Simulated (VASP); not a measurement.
A convergence study with VASP on ZnF2 (rutile): one setting is varied, all else stays as given below, so the limit is that of these other settings. Each run relaxes cell and ions from the cell shown. The basis is that of the starting cell, so low cut-offs carry a Pulay error.

```
CELL_PARAMETERS angstrom
      4.70000     0.00000     0.00000
      0.00000     4.70000     0.00000
      0.00000     0.00000     3.13000
ATOMIC_POSITIONS crystal
  Zn 0.00000 0.00000 0.00000
  Zn 0.50000 0.50000 0.50000
  F  0.30300 0.30300 0.00000
  F  0.80300 0.19700 0.50000
  F  0.19700 0.80300 0.50000
  F  0.69700 0.69700 0.00000
```

All values below come from PBE GGA, VASP's PBE PAW potentials (set 64) (plane waves; VASP). The tightest run used: 800 eV cut-off, 4×4×6 Γ-centred mesh, Gaussian smearing of 0.050 eV, potentials Zn F.

Gaps are read on the run's mesh, which can miss a band edge.

| setting | relaxed volume (Å³/atom) | E (eV/atom) | gap on the mesh (eV) | plane waves |
|---|---|---|---|---|
| ENCUT = 300 | 9.559 | -4.4045 | 3.751 | 830 |
| ENCUT = 350 | 10.535 | -3.9668 | 3.611 | 1048 |
| ENCUT = 400 | 11.300 | -3.8733 | 3.504 | 1282 |
| ENCUT = 450 | 11.845 | -3.8643 | 3.457 | 1532 |

**Question.** These are the cheaper rows. Estimate the results at ENCUT = 800, and how far the last row shown lies from them.

**Answer.** 
```json
[
 {"quantity": "relaxed volume (Å³/atom)", "tightest run": "12.246", "last row shown is off by": "-0.401"},
 {"quantity": "E (eV/atom)", "tightest run": "-3.8766", "last row shown is off by": "0.0124"},
 {"quantity": "gap on the mesh (eV)", "tightest run": "3.444", "last row shown is off by": "0.013"}
]
```

The compound is ZnF2 in the rutile structure.
